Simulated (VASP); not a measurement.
# LaSb (Fm-3m) in VASP: notebook, part 2 of 2

VASP 6.6.1. The steps go on from the part before.

### 3 Single point, LDA

This run uses another cell than the first one, of 32.82 Å³/atom, 1.020 times its volume.

INCAR

```
SYSTEM = LaSb
  ALGO = Normal
  EDIFF = 1E-7
  ENCUT = 520
  ISIF = 2
  ISMEAR = -1
  LASPH = .TRUE.
  LCHARG = .FALSE.
  LREAL = .FALSE.
  LWAVE = .FALSE.
  NBANDS = 15
  NELM = 80
  PREC = Accurate
  SIGMA = 0.05
```

KPOINTS

```
k-points
0
G
  6 6 6
  0 0 0
```

POSCAR

```
LaSb
1.0
    0.0000000000      3.2015423147      3.2015423147
    3.2015423147      0.0000000000      3.2015423147
    3.2015423147      3.2015423147      0.0000000000
La Sb
1 1
Direct
    0.0000000000      0.0000000000      0.0000000000
    0.5000000000      0.5000000000      0.5000000000
```

Potentials or basis: VASP PAW LDA potentials, release 64 (La, Sb).

Run with:

```console
> cat potpaw_LDA.64/La/POTCAR potpaw_LDA.64/Sb/POTCAR > POTCAR
> mpirun -np 1 vasp_std > vasp.out
```

OUTCAR:

```text
SYSTEM = LaSb
   EDIFF = 1E-7
   ENCUT = 520
   ISIF = 2
   ISMEAR = -1
   LASPH = .TRUE.
   LREAL = .FALSE.
   NELM = 80
   PREC = Accurate

 ion  position               nearest neighbor table
   1  0.000  0.000  0.000-   2 3.20   2 3.20   2 3.20   2 3.20   2 3.20   2 3.20
   2  0.500  0.500  0.500-   1 3.20   1 3.20   1 3.20   1 3.20   1 3.20   1 3.20

  LATTYP: Found a face centered cubic cell.
 ALAT       =     6.4030846294

  Lattice vectors:

 A1 = (   0.0000000000,   3.2015423147,   3.2015423147)
 A2 = (   3.2015423147,   0.0000000000,   3.2015423147)
 A3 = (   3.2015423147,   3.2015423147,   0.0000000000)

Analysis of symmetry for initial positions (statically):
=====================================================================
 Subroutine PRICEL returns:
 Original cell was already a primitive cell.

 Routine SETGRP: Setting up the symmetry group for a
 face centered cubic supercell.

 Subroutine GETGRP returns: Found 48 space group operations
 (whereof 48 operations were pure point group operations)
 out of a pool of 48 trial point group operations.

The static configuration has the point symmetry O_h .

Analysis of symmetry for dynamics (positions and initial velocities):
=====================================================================
 Subroutine PRICEL returns:
 Original cell was already a primitive cell.

 Routine SETGRP: Setting up the symmetry group for a
 face centered cubic supercell.

 Subroutine GETGRP returns: Found 48 space group operations
 (whereof 48 operations were pure point group operations)
 out of a pool of 48 trial point group operations.

The dynamic configuration has the point symmetry O_h .

 Subroutine INISYM returns: Found 48 space group operations
 (whereof 48 operations are pure point group operations),
 and found     1 'primitive' translations

----------------------------------------------------------------------------------------

                                     Primitive cell

  volume of cell :      65.6308

  direct lattice vectors                    reciprocal lattice vectors
     0.000000000  3.201542315  3.201542315    -0.156174728  0.156174728  0.156174728
     3.201542315  0.000000000  3.201542315     0.156174728 -0.156174728  0.156174728
     3.201542315  3.201542315  0.000000000     0.156174728  0.156174728 -0.156174728

  length of vectors
     4.527664562  4.527664562  4.527664562     0.270502564  0.270502564  0.270502564

  position of ions in fractional coordinates (direct lattice)
     0.000000000  0.000000000  0.000000000
     0.500000000  0.500000000  0.500000000

  ion indices of the primitive-cell ions
   primitive index   ion index
                 1           1
                 2           2

----------------------------------------------------------------------------------------

 KPOINTS: k-points

Automatic generation of k-mesh.
 Grid dimensions read from file:
 generate k-points for:    6    6    6

 Generating k-lattice:

  Cartesian coordinates                     Fractional coordinates (reciprocal lattice)
    -0.026029121  0.026029121  0.026029121     0.166666667  0.000000000  0.000000000
     0.026029121 -0.026029121  0.026029121     0.000000000  0.166666667  0.000000000
     0.026029121  0.026029121 -0.026029121     0.000000000  0.000000000  0.166666667

  Length of vectors
     0.045083761  0.045083761  0.045083761

  Shift w.r.t. Gamma in fractional coordinates (k-lattice)
[... 28 lines left out ...]
   dimension x,y,z NGX =    36 NGY =   36 NGZ =   36
   dimension x,y,z NGXF=    72 NGYF=   72 NGZF=   72
   ions per type =               1   1
   NGX,Y,Z   is equivalent  to a cutoff of  13.22, 13.22, 13.22 a.u.
   NGXF,Y,Z  is equivalent  to a cutoff of  26.44, 26.44, 26.44 a.u.
 SYSTEM =  LaSb
   PREC   = accura    normal or accurate (medium, high low for compatibility)
   ISTART =      0    job   : 0-new  1-cont  2-samecut
   ICHARG =      2    charge: 1-file 2-atom 10-const
   ISPIN  =      1    spin polarized calculation?
   LNONCOLLINEAR =      F non collinear calculations
   LSORBIT =      F    spin-orbit coupling
   LASPH  =      T    aspherical Exc in radial PAW
   ENCUT  =  520.0 eV  38.22 Ry    6.18 a.u.   8.42  8.42  8.42*2*pi/ulx,y,z
   NELM   =     80;   NELMIN=  2; NELMDL= -5     # of ELM steps
   EDIFF  = 0.1E-06   stopping-criterion for ELM
   LREAL  =      F    real-space projection
   EDIFFG = 0.1E-05   stopping-criterion for IOM
   NSW    =      0    number of steps for IOM
   IBRION =     -1    ionic relax: 0-MD 1-quasi-New 2-CG
   NFREE  =      0    steps in history (QN), initial steepest desc. (CG)
   ISIF   =      2    stress and relaxation
   ISYM   =      2    0-nonsym 1-usesym 2-fastsym
   POTIM  = 0.5000    time-step for ionic-motion
   TEBEG  =    0.0;   TEEND  =   0.0 temperature during run
   PSTRESS=    0.0 pullay stress
   NELECT =      16.0000    total number of electrons
   NUPDOWN=      -1.0000    fix difference up-down
   EMIN   =  10.00;   EMAX   =-10.00  energy-range for DOS
   EFERMI =   0.00;   METHOD = LEGACY
   ISMEAR =    -1;   SIGMA  =   0.05  broadening in eV -4-tet -1-fermi 0-gaus
   EFERMI_NEDOS =   21; number of points for ismear=-14 and -15
   IALGO  =     38    algorithm
   IMIX   =      4    mixing-type and parameters
     AMIX     =   0.40;   BMIX     =  1.00
     AMIX_MAG =   1.60;   BMIX_MAG =  1.00
  volume/ion in A,a.u.               =      32.82       221.45
  Fermi-wavevector in a.u.,A,eV,Ry     =   1.022694  1.932611 14.230366  1.045902
  Thomas-Fermi vector in A             =   2.156387
   LORBIT       =      0    0 simple, 1 ext, 2 COOP (PROOUT), +10 PAW based schemes
   GGA     = CA    functional components
   LHFCALC =     F    Hartree Fock is set to
   AEXX    =    0.0000 exact exchange contribution
   IVDW    =     0    specifies the selected vdW correction
   LEPSILON=     F    determine dielectric tensor
   LRPA    =     F    only Hartree local field effects (RPA)
 non-spin polarized calculation
  energy-cutoff  :      520.00
  volume of cell :       65.63
 maximum number of plane-waves:      1807
 NGX is ok and might be reduce to    36
   NGX = 17   NGY = 17   NGZ = 17

 number of electron      16.0000000 magnetization

 Free energy of the ion-electron system (eV)
  ---------------------------------------------------
  ext. energy  EPLUGINS =         0.00000000
  ---------------------------------------------------
  free energy    TOTEN  =       -12.90385108 eV

  energy without entropy =      -12.89851794  energy(sigma->0) =      -12.90118451

 E-fermi :   6.8181     XC(G=0):  -9.7769

 val. band max:        6.7287930701   @ k =   0.1667   0.1667   0.0000
 cond. band min:       6.8410065648   @ k =   0.3333   0.3333   0.0000
 fundamental gap:      0.1122134947
 Fermi energy:         6.8180820552

 k-point     1 :       0.0000    0.0000    0.0000
  band No.  band energies     occupation
      1     -25.3389      2.00000
      2      -9.0066      2.00000
      3      -9.0066      2.00000
      4      -9.0066      2.00000
      5      -2.1426      2.00000
      6       7.1350      0.00353
      7       7.1350      0.00353
      8       7.1350      0.00353
      9       8.1671      0.00000
     10       8.1671      0.00000
     11       8.1671      0.00000
     12       8.8441      0.00000
     13       8.9670      0.00000
     14       8.9670      0.00000
[... 257 lines left out ...]
      2      -9.2589      2.00000
      3      -9.1698      2.00000
      4      -9.1422      2.00000
      5      -1.3170      2.00000
      6       5.4452      2.00000
      7       5.4756      2.00000
      8       5.7355      2.00000
      9       8.0421      0.00000
     10       8.9084      0.00000
     11       9.0665      0.00000
     12       9.0987      0.00000
     13       9.1353      0.00000
     14       9.2142      0.00000
     15       9.2807      0.00000

------------------------ aborting loop because EDIFF is reached ----------------------------------------

  FORCE on cell =-STRESS in cart. coord.  units (eV):
  Direction    XX          YY          ZZ          XY          YZ          ZX
  --------------------------------------------------------------------------------------
  -------------------------------------------------------------------------------------
  Total        0.0198511      0.0198511      0.0198511     -0.0000000     -0.0000000      0.0000000
  in kB        0.4846051      0.4846051      0.4846051     -0.0000000     -0.0000000      0.0000000
  external PRESSURE =       0.4846051 kB  Pullay stress =       0.0000000 kB

 VOLUME and BASIS-vectors are now :
 -----------------------------------------------------------------------------
  energy-cutoff  :      520.00
  volume of cell :       65.63
      direct lattice vectors                 reciprocal lattice vectors
     0.000000000  3.201542315  3.201542315    -0.156174728  0.156174728  0.156174728
     3.201542315  0.000000000  3.201542315     0.156174728 -0.156174728  0.156174728
     3.201542315  3.201542315  0.000000000     0.156174728  0.156174728 -0.156174728

 POSITION                                       TOTAL-FORCE (eV/Angst)
 -----------------------------------------------------------------------------------
      0.00000      0.00000      0.00000        -0.000000     -0.000000     -0.000000
      3.20154      3.20154      3.20154         0.000000      0.000000      0.000000
 -----------------------------------------------------------------------------------
    total drift:                                0.000000      0.000000      0.000000

  FREE ENERGIE OF THE ION-ELECTRON SYSTEM (eV)
  ---------------------------------------------------
  free  energy   TOTEN  =       -12.9038510801 eV

  energy  without entropy=      -12.8985179352  energy(sigma->0) =      -12.90118451
```

Wall time 8.6 s (1 thread of Intel Xeon 6975P-C (Granite Rapids), shared host); peak memory 0.18 GiB.

Results:

```yaml
Free_energy: -12.9039 eV
Pressure: 0.0 GPa
Band_gap_on_the_k_mesh: none (metal or under the smearing width)
```

Spin-orbit coupling is left out, which matters for the levels of La, Sb.

### 4 Single point, LDA

This run uses another cell than the first one, of 33.47 Å³/atom, 1.041 times its volume.

INCAR

```
SYSTEM = LaSb
  PREC = Accurate
  ENCUT = 520
  EDIFF = 1E-6
  ISMEAR = -1
  SIGMA = 0.05
  LREAL = .FALSE.
  LASPH = .TRUE.
  NELM = 100
  ALGO = Normal
  ISIF = 2
  LWAVE = .FALSE.
  LCHARG = .TRUE.
  GGA = CA
  LELF = .TRUE.
  LVHAR = .TRUE.
  NBANDS = 15
```

KPOINTS

```
Automatic mesh
0
G
  6 6 6
  0 0 0
```

POSCAR

```
LaSb
1.0
    0.0000000000      3.2227451996      3.2227451996
    3.2227451996      0.0000000000      3.2227451996
    3.2227451996      3.2227451996      0.0000000000
La Sb
1 1
Direct
    0.0000000000      0.0000000000      0.0000000000
    0.5000000000      0.5000000000      0.5000000000
```

Run with:

```console
> cat potpaw_LDA.64/La/POTCAR potpaw_LDA.64/Sb/POTCAR > POTCAR
> mpirun -np 1 vasp_std > vasp.out
```

It took 8.7 s on 1 thread of Intel Xeon 6975P-C (Granite Rapids), shared host; peak memory 0.18 GiB.

The run converged. Its results:

```
Free energy            : -12.8995 eV
Pressure               : -1.1 GPa
Band gap on the k mesh : none (metal or under the smearing width)
```

Levels at points of the mesh, in eV from the Fermi level:
| k point | band 6 | band 7 | band 8 | band 9 | band 10 | band 11 |
| --- | --- | --- | --- | --- | --- | --- |
| (0.00, 0.00, 0.00) | 0.29 | 0.29 | 0.29 | 1.34 | 1.34 | 1.34 |
| (0.50, 0.00, 0.00) | -3.19 | -1.58 | -1.58 | 1.85 | 2.07 | 2.07 |
| (0.50, 0.50, 0.00) | -1.37 | -0.22 | -0.16 | -0.16 | 2.14 | 2.17 |

### 5 Summary

| cell | gap on the mesh (eV) | pressure (GPa) |
| --- | --- | --- |
| Fm-3m, 32.16 Å³/atom | none | 1.3 |
| Fm-3m, 32.82 Å³/atom | none | 0.0 |
| Fm-3m, 33.47 Å³/atom | none | -1.1 |

Alike in all rows: task single point; level LDA; potentials or basis VASP PAW LDA potentials, release 64 (La, Sb); no spin polarisation; k mesh 6 × 6 × 6; cutoff (eV) 520; smearing fermi-dirac 0.05 eV.

Every run on the cell as given and a fine mesh finds a metal.

Total energies depend on the potentials used, so only differences within one code and one set of settings carry meaning.
